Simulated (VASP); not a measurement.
# Driving VASP from ASE on YPt2, part 2 of 3

Do ASE scripts that read YPt2 from different structure formats give one answer, and do several routes find one equilibrium volume? All runs use LDA. Left out of this account: 1 further run (fields: a reference on another mesh). The start is a cell from a database of measured crystal structures.

VASP 6.6.1; LDA; plane waves and PAW (Y_sv, Pt).

So far. Step 2 (Self-consistent run (LDA, through ASE)): The pressure is -3.36 GPa and the largest force 0.000 eV/Å, so the cell is not at a minimum at these settings. Step 3 (Total energy, forces and stress (LDA, through ASE)): The energy lies -9.01 meV an atom from the first script, on another mesh.

### Step 4. Full relaxation (LDA, through ASE)

The start need not lie at this functional's minimum. ISIF = 3 frees volume, shape and positions, and EDIFFG sets the threshold on forces and stress at which the search stops.

File run.py:

```python
import numpy as np
from ase.calculators.vasp import Vasp
from ase import Atoms

atoms = Atoms(['Y', 'Y', 'Pt', 'Pt', 'Pt', 'Pt'],
              cell=[[0.0, 3.795, 3.795], [3.795, 0.0, 3.795], [3.795, 3.795, 0.0]],
              scaled_positions=[[0.0, 0.0, 0.0], [0.25, 0.25, 0.25], [0.625, 0.625, 0.625], [0.125, 0.625, 0.625], [0.625, 0.625, 0.125], [0.625, 0.125, 0.625]],
              pbc=True)

calc = Vasp(
    xc='lda',
    pp='LDA',
    prec='Accurate',
    encut=400,
    ediff=1e-06,
    nelm=100,
    ismear=-1,
    sigma=0.05,
    lreal=False,
    algo='Normal',
    nbands=38,
    lasph=True,
    lorbit=11,
    lwave=False,
    lcharg=False,
    kpar=4,
    ibrion=2,
    nsw=60,
    isif=3,
    ediffg=-0.01,
    pp_version='64',
    setups={'Y': '_sv', 'Pt': ''},
    kpts=(7, 7, 7),
    gamma=True,
    txt='vasp.out',
)
atoms.calc = calc

print("energy (eV):", round(atoms.get_potential_energy(), 6))
print("Fermi level (eV):", round(calc.get_fermi_level(), 4))
print("forces (eV/A):")
print(np.round(atoms.get_forces(), 4))
print("stress (GPa, Voigt, tension positive):", np.round(atoms.get_stress() * 160.21766, 3))
print("cell (A, degrees):", np.round(atoms.cell.cellpar(), 4))
print("volume (A^3):", round(atoms.get_volume(), 4))
print("positions:")
print(np.round(atoms.get_scaled_positions(), 5))
```

PAW data sets: Y_sv and Pt (LDA family, release 64).

Run with:

```bash
export ASE_VASP_COMMAND="mpirun -np 4 vasp_std"
python run.py
```

Output:

```text
energy (eV): -50.670034
Fermi level (eV): 8.591
forces (eV/A):
[[-0.  0. -0.]
 [ 0. -0.  0.]
 [ 0.  0.  0.]
 [ 0.  0.  0.]
 [ 0.  0.  0.]
 [ 0.  0.  0.]]
stress (GPa, Voigt, tension positive): [ 0.044  0.044  0.044  0.    -0.     0.   ]
cell (A, degrees): [ 5.3355  5.3355  5.3355 60.     60.     60.    ]
volume (A^3): 107.4011
positions:
[[0.    0.    0.   ]
 [0.25  0.25  0.25 ]
 [0.625 0.625 0.625]
 [0.125 0.625 0.625]
 [0.625 0.625 0.125]
 [0.625 0.125 0.625]]
```

It took 23 s on 4 MPI ranks of Intel Xeon 6975P-C (Granite Rapids), shared host; peak memory 0.84 GiB.

The INCAR that ASE wrote:

```
ENCUT = 400.000000
SIGMA = 0.050000
EDIFF = 1.00e-06
EDIFFG = -1.00e-02
ALGO = Normal
PREC = Accurate
IBRION = 2
ISIF = 3
ISMEAR = -1
KPAR = 4
LORBIT = 11
NBANDS = 38
NELM = 100
NSW = 60
LASPH = .TRUE.
LCHARG = .FALSE.
LWAVE = .FALSE.
LREAL = .FALSE.
```

The KPOINTS that ASE wrote:

```
KPOINTS created by Atomic Simulation Environment
0
Gamma
7 7 7
0 0 0
```

vasp.out:

```text
[... set-up lines as in an earlier step ...]
 entering main loop
       N       E                     dE             d eps       ncg     rms          rms(c)
[... 14 cycles as in an earlier step ...]
   1 F= -.50662729E+02 E0= -.50649155E+02  d E =-.506627E+02
 curvature:   0.00 expect dE= 0.000E+00 dE for cont linesearch  0.000E+00
 trial: gam= 0.00000 g(F)=  0.496E-51 g(S)=  0.127E+00 ort = 0.000E+00 (trialstep = 0.100E+01)
 search vector abs. value=  0.127E+00
 bond charge predicted
       N       E                     dE             d eps       ncg     rms          rms(c)
DAV:   1    -0.526899749301E+02   -0.20272E+01   -0.35879E+01  1648   0.365E+01    0.152E+01
DAV:   2    -0.513023833020E+02    0.13876E+01   -0.11893E+01  1680   0.182E+01    0.935E+00
DAV:   3    -0.506569281809E+02    0.64546E+00   -0.15229E+00  1834   0.660E+00    0.214E+00
DAV:   4    -0.505769077566E+02    0.80020E-01   -0.75941E-01  2350   0.332E+00    0.413E+00
DAV:   5    -0.505722121579E+02    0.46956E-02   -0.75655E-02  1830   0.107E+00    0.244E+00
DAV:   6    -0.505834951690E+02   -0.11283E-01   -0.75938E-03  2528   0.327E-01    0.146E+00
DAV:   7    -0.505842869167E+02   -0.79175E-03   -0.11556E-02  1844   0.510E-01    0.869E-02
DAV:   8    -0.505844716084E+02   -0.18469E-03   -0.11152E-03  2428   0.112E-01    0.396E-02
DAV:   9    -0.505845074741E+02   -0.35866E-04   -0.16347E-04  2078   0.435E-02    0.548E-02
DAV:  10    -0.505845160945E+02   -0.86204E-05   -0.22424E-05  1848   0.227E-02    0.206E-02
DAV:  11    -0.505845156263E+02    0.46818E-06   -0.44768E-06  1682   0.121E-02
   2 F= -.50584516E+02 E0= -.50571460E+02  d E =0.782129E-01
 trial-energy change:    0.078213  1 .order    0.083367   -0.126912    0.293646
 step:   0.3177(harm=  0.3018)  dis= 0.00000  next Energy=   -50.683054 (dE=-0.203E-01)
 bond charge predicted
       N       E                     dE             d eps       ncg     rms          rms(c)
DAV:   1    -0.516226737869E+02   -0.10382E+01   -0.16312E+01  1624   0.248E+01    0.915E+00
DAV:   2    -0.509821311886E+02    0.64054E+00   -0.51183E+00  1816   0.118E+01    0.690E+00
DAV:   3    -0.507157342311E+02    0.26640E+00   -0.86193E-01  1874   0.449E+00    0.207E+00
DAV:   4    -0.506733305648E+02    0.42404E-01   -0.32040E-01  2296   0.234E+00    0.180E+00
DAV:   5    -0.506790910739E+02   -0.57605E-02   -0.20864E-02  1890   0.721E-01    0.118E+00
DAV:   6    -0.506834139084E+02   -0.43228E-02   -0.18436E-02  2500   0.395E-01    0.378E-01
DAV:   7    -0.506831788343E+02    0.23507E-03   -0.65429E-04  1962   0.106E-01    0.129E-01
DAV:   8    -0.506834192977E+02   -0.24046E-03   -0.11731E-04  1632   0.681E-02    0.142E-01
DAV:   9    -0.506834239168E+02   -0.46191E-05   -0.96113E-05  2136   0.274E-02    0.153E-02
DAV:  10    -0.506834239544E+02   -0.37653E-07   -0.17595E-06  1258   0.721E-03
   3 F= -.50683424E+02 E0= -.50670034E+02  d E =-.206954E-01
 curvature:  -0.15 expect dE=-0.314E-05 dE for cont linesearch -0.314E-05
 trial: gam=-0.01265 g(F)=  0.253E-50 g(S)=  0.208E-04 ort = 0.163E-02 (trialstep = 0.864E+00)
 search vector abs. value=  0.352E-08
 reached required accuracy - stopping structural energy minimisation
```

Parts of OUTCAR (step 4):

```text
 Found     20 irreducible k-points:

   NELECT =      62.0000    total number of electrons

 E-fermi :   8.5910

 k-point     1 :       0.0000    0.0000    0.0000
  band No.  band energies     occupation
    ...
     27       7.4745      2.00000
     28       7.4745      2.00000
     29       8.1925      1.99931
     30       8.1925      1.99931
     31       8.1925      1.99931
     32       9.2043      0.00001
     33       9.2446      0.00000
     34       9.2446      0.00000
     35       9.2446      0.00000
     36      10.5889      0.00000
    ...

 k-point     2 :       0.1429    0.0000    0.0000
  band No.  band energies     occupation
    ...
     28       7.5765      2.00000
     29       7.7424      2.00000
     30       8.2089      1.99904
     31       8.2089      1.99904
     32       8.5218      1.59902
     33       9.2444      0.00000
     34       9.4914      0.00000
     35       9.4914      0.00000
     36      10.4706      0.00000
     37      10.4706      0.00000
    ...

  Total       -0.0293819     -0.0293819     -0.0293819      0.0000000      0.0000000      0.0000000
  in kB       -0.4383112     -0.4383112     -0.4383112      0.0000000      0.0000000      0.0000000
  external PRESSURE =      -0.4383112 kB  Pullay stress =       0.0000000 kB

  energy-cutoff  :      400.00
  volume of cell :      107.40
      direct lattice vectors                 reciprocal lattice vectors
    -0.000000000  3.772763118  3.772763118    -0.132528861  0.132528861  0.132528861
     3.772763118  0.000000000  3.772763118     0.132528861 -0.132528861  0.132528861
     3.772763118  3.772763118  0.000000000     0.132528861  0.132528861 -0.132528861

 POSITION                                       TOTAL-FORCE (eV/Angst)
 -----------------------------------------------------------------------------------
      0.00000      0.00000      0.00000        -0.000000      0.000000     -0.000000
      1.88638      1.88638      1.88638         0.000000     -0.000000      0.000000
      4.71595      4.71595      4.71595         0.000000      0.000000      0.000000
      4.71595      2.82957      2.82957         0.000000      0.000000      0.000000
      2.82957      2.82957      4.71595         0.000000      0.000000      0.000000
      2.82957      4.71595      2.82957         0.000000      0.000000      0.000000
 -----------------------------------------------------------------------------------
    total drift:                                0.000000      0.000000      0.000000

  FREE ENERGIE OF THE ION-ELECTRON SYSTEM (eV)
  ---------------------------------------------------
  free  energy   TOTEN  =       -50.6834239544 eV

  energy  without entropy=      -50.6566449666  energy(sigma->0) =      -50.67003446

 reached required accuracy - stopping structural energy minimisation

 total charge
# of ion       s       p       d       f       tot
--------------------------------------------------
    1        2.240   6.374   1.012   0.054   9.680
    2        2.240   6.374   1.012   0.054   9.680
    3        0.744   0.673   8.067   0.000   9.484
    4        0.744   0.673   8.067   0.000   9.484
    5        0.744   0.673   8.067   0.000   9.484
    6        0.744   0.673   8.067   0.000   9.484
--------------------------------------------------
tot          7.458  15.440  34.292   0.108  57.298

[... 8 parts as in an earlier step ...]

[... 5 further parts left out ...]
```

CONTCAR:

```
Y  Pt
   1.00000000000000
    -0.0000000000000000    3.7727631178547014    3.7727631178547014
     3.7727631178547014    0.0000000000000000    3.7727631178547014
     3.7727631178547014    3.7727631178547014    0.0000000000000000
  Y               Pt
     2     4
Direct
     0.0000000000000000    0.0000000000000000    0.0000000000000000
     0.2500000000000000    0.2500000000000000    0.2500000000000000
     0.6250000000000000    0.6250000000000000    0.6250000000000000
     0.1250000000000000    0.6250000000000000    0.6250000000000000
     0.6250000000000000    0.6250000000000000    0.1250000000000000
     0.6250000000000000    0.1250000000000000    0.6250000000000000
```

The run keeps the 48 symmetry operations of its start, so it cannot find a distortion of lower symmetry.

The steps of the relaxation:

```tsv
step	energy less that of the first step (eV)	largest force (eV/Å)	pressure (GPa)	volume (Å³)
1	0.0000	0.0000	-3.36	109.31
2	0.0782	0.0000	8.23	103.37
3	-0.0207	0.0000	-0.04	107.40
```

```tsv
conventional cell, symmetrised	before	after	change
a (Å)	7.590	7.546	-0.6 %
b (Å)	7.590	7.546	-0.6 %
c (Å)	7.590	7.546	-0.6 %
volume (Å³/atom)	18.22	17.90	-1.7 %
```

The relaxed structure:

```
Y Pt
1.0
     0.00000    3.77276    3.77276
     3.77276    0.00000    3.77276
     3.77276    3.77276    0.00000
Y Pt
2 4
Cartesian
  0.0000 0.0000 0.0000
  1.8864 1.8864 1.8864
  4.7160 4.7160 4.7160
  4.7160 2.8296 2.8296
  2.8296 2.8296 4.7160
  2.8296 4.7160 2.8296
```

Numbers from this step:

* irreducible k-points: 20
* free energy (TOTEN): -50.6834 eV
* energy at zero smearing: -50.6700 eV
* Fermi energy: 8.591 eV
* pressure: -0.04383 GPa
* SCF cycles over all ionic steps: 35

It ends with forces that vanish by symmetry and a pressure of -0.04 GPa.

### Step 5. Equation of state by an ASE loop (LDA)

An ASE loop scales the volume and fits the energies, which gives the bulk modulus from energies alone.

File run.py:

```python
import numpy as np
from ase.calculators.vasp import Vasp
from ase.io import read
from ase.eos import EquationOfState
from ase.units import GPa

atoms = read('structure.vasp')

calc = Vasp(
    xc='lda',
    pp='LDA',
    prec='Accurate',
    encut=400,
    ediff=1e-06,
    nelm=100,
    ismear=-1,
    sigma=0.05,
    lreal=False,
    algo='Normal',
    nbands=38,
    lasph=True,
    lorbit=11,
    lwave=False,
    lcharg=False,
    kpar=4,
    isif=2,
    pp_version='64',
    setups={'Y': '_sv', 'Pt': ''},
    kpts=(7, 7, 7),
    gamma=True,
    txt='vasp.out',
)
atoms.calc = calc

cell, volumes, energies = atoms.get_cell(), [], []
for x in [0.94, 0.96, 0.98, 1.0, 1.02, 1.04, 1.06]:
    atoms.set_cell(cell * x ** (1 / 3), scale_atoms=True)
    volumes.append(atoms.get_volume())
    energies.append(atoms.get_potential_energy())
    print(f"{x:.2f}  V = {volumes[-1]:.4f} A^3  E = {energies[-1]:.6f} eV")
v0, e0, b0 = EquationOfState(volumes, energies, eos="birchmurnaghan").fit()
print(f"V0 = {v0:.4f} A^3  E0 = {e0:.6f} eV  B0 = {b0 / GPa:.2f} GPa")
```

File structure.vasp:

```
YPt2
1.0
    0.0000000000      3.7950000000      3.7950000000
    3.7950000000      0.0000000000      3.7950000000
    3.7950000000      3.7950000000      0.0000000000
Y Pt
2 4
Direct
    0.0000000000      0.0000000000      0.0000000000
    0.2500000000      0.2500000000      0.2500000000
    0.6250000000      0.6250000000      0.6250000000
    0.1250000000      0.6250000000      0.6250000000
    0.6250000000      0.6250000000      0.1250000000
    0.6250000000      0.1250000000      0.6250000000
```

Output:

```text
0.94  V = 102.7527 A^3  E = -50.534250 eV
0.96  V = 104.9389 A^3  E = -50.632705 eV
0.98  V = 107.1251 A^3  E = -50.668611 eV
1.00  V = 109.3114 A^3  E = -50.649155 eV
1.02  V = 111.4976 A^3  E = -50.580724 eV
1.04  V = 113.6838 A^3  E = -50.468846 eV
1.06  V = 115.8701 A^3  E = -50.318508 eV
V0 = 107.4091 A^3  E0 = -50.669073 eV  B0 = 195.95 GPa
```

Run time: 64 s. Hardware: 4 MPI ranks; peak memory 0.8 GiB; 3.8 min of CPU time.

ASE turned this into the INCAR:

```
ENCUT = 400.000000
SIGMA = 0.050000
EDIFF = 1.00e-06
ALGO = Normal
PREC = Accurate
ISIF = 2
ISMEAR = -1
KPAR = 4
LORBIT = 11
NBANDS = 38
NELM = 100
LASPH = .TRUE.
LCHARG = .FALSE.
LWAVE = .FALSE.
LREAL = .FALSE.
```

ASE turned this into the KPOINTS:

```
KPOINTS created by Atomic Simulation Environment
0
Gamma
7 7 7
0 0 0
```

vasp.out (the last of its runs):

```text
[banner, memory and clock lines left out]
running    4 mpi-ranks, on    1 nodes
 distrk:  each k-point on    1 cores,    4 groups
 distr:  one band on    1 cores,    1 groups

 POSCAR found type information on POSCAR Y Pt
 POSCAR found :  2 types and       6 ions
 LDA part: xc-table for (Slater(with rela. corr.)+CA(PZ))
 , standard interpolation
 POSCAR, INCAR and KPOINTS ok, starting setup
 FFT: planning ... GRIDC
 FFT: planning ... GRID_SOFT
 FFT: planning ... GRID
 WAVECAR not read
 WARNING: random wavefunctions but no delay for mixing, default for NELMDL
 entering main loop
       N       E                     dE             d eps       ncg     rms          rms(c)
DAV:   1     0.315655727162E+03    0.31566E+03   -0.27014E+04  1520   0.130E+03
DAV:   2    -0.321330742776E+02   -0.34779E+03   -0.33090E+03  1686   0.322E+02
DAV:   3    -0.524725738841E+02   -0.20339E+02   -0.19809E+02  2376   0.576E+01
DAV:   4    -0.532074730029E+02   -0.73490E+00   -0.73207E+00  2018   0.101E+01
DAV:   5    -0.532241047273E+02   -0.16632E-01   -0.16630E-01  2124   0.147E+00    0.457E+01
DAV:   6    -0.509875101000E+02    0.22366E+01   -0.56935E+00  1574   0.130E+01    0.229E+01
DAV:   7    -0.506252463083E+02    0.36226E+00   -0.30191E+00  1952   0.690E+00    0.175E+01
DAV:   8    -0.503489075699E+02    0.27634E+00   -0.14127E+00  1972   0.583E+00    0.420E+00
DAV:   9    -0.503347774684E+02    0.14130E-01   -0.14145E-01  1696   0.203E+00    0.137E+00
DAV:  10    -0.503327059957E+02    0.20715E-02   -0.14212E-02  2032   0.440E-01    0.264E-01
DAV:  11    -0.503327887307E+02   -0.82735E-04   -0.18418E-03  1734   0.237E-01    0.297E-01
DAV:  12    -0.503326719647E+02    0.11677E-03   -0.28245E-04  1746   0.851E-02    0.162E-02
DAV:  13    -0.503326750762E+02   -0.31115E-05   -0.25593E-05  2048   0.204E-02    0.409E-02
DAV:  14    -0.503326743720E+02    0.70415E-06   -0.25428E-06  1340   0.742E-03
   1 F= -.50332674E+02 E0= -.50318508E+02  d E =-.283337E-01
```

OUTCAR, selected parts (step 5):

```text
   ENCUT  =  400.0 eV  29.40 Ry    5.42 a.u.   8.92  8.92  8.92*2*pi/ulx,y,z

   NELECT =      62.0000    total number of electrons

 E-fermi :   7.6335

 k-point     1 :       0.0000    0.0000    0.0000
  band No.  band energies     occupation
    ...
     27       6.7251      2.00000
     28       6.7251      2.00000
     29       7.3167      1.99646
     30       7.3167      1.99646
     31       7.3167      1.99646
     32       8.1321      0.00009
     33       8.1321      0.00009
     34       8.1321      0.00009
     35       8.2921      0.00000
     36       9.4696      0.00000
    ...

  Total       -8.9547913     -8.9547913     -8.9547913      0.0000000      0.0000000      0.0000000
  in kB     -123.8211540   -123.8211540   -123.8211540      0.0000000      0.0000000      0.0000000
  external PRESSURE =    -123.8211540 kB  Pullay stress =       0.0000000 kB

 POSITION                                       TOTAL-FORCE (eV/Angst)
 -----------------------------------------------------------------------------------
      0.00000      0.00000      0.00000        -0.000000     -0.000000     -0.000000
      1.93472      1.93472      1.93472         0.000000      0.000000      0.000000
      4.83679      4.83679      4.83679         0.000000      0.000000     -0.000000
      4.83679      2.90207      2.90207         0.000000      0.000000     -0.000000
      2.90207      2.90207      4.83679         0.000000      0.000000     -0.000000
      2.90207      4.83679      2.90207         0.000000      0.000000     -0.000000
 -----------------------------------------------------------------------------------
    total drift:                                0.000000      0.000000      0.000000

  FREE ENERGIE OF THE ION-ELECTRON SYSTEM (eV)
  ---------------------------------------------------
  free  energy   TOTEN  =       -50.3326743720 eV

  energy  without entropy=      -50.3043406830  energy(sigma->0) =      -50.31850753

[... 5 parts as in an earlier step ...]

[... 11 further parts left out ...]
```

Numbers from this step:

| Property | Result |
| --- | --- |
| bulk modulus | 195.9 GPa |
| equilibrium volume of the fit | 17.90 Å³/atom |

The fitted volume lies +0.01 % from the relaxed one.

(Part 2 of 3 ends here.)

[Lines on the potential files, build, host, timing and source positions are cut from VASP's logs without a mark.]

[Logs are printed without paths, hosts, clocks, repeated set-up lines and the standing remarks that a program may print on its own settings, such as how far it seeks lower states.]

[Hosts, paths, dates, database ids (printed as entryN), source tags and the programs' standing remarks are cut or masked in the printed files.]

[A measured line is paired with the nearest computed mode of its activity, which favours agreement.]

[In band tables of VASP the shares of atoms and orbitals are scaled to a sum of 1 inside the atoms' spheres.]
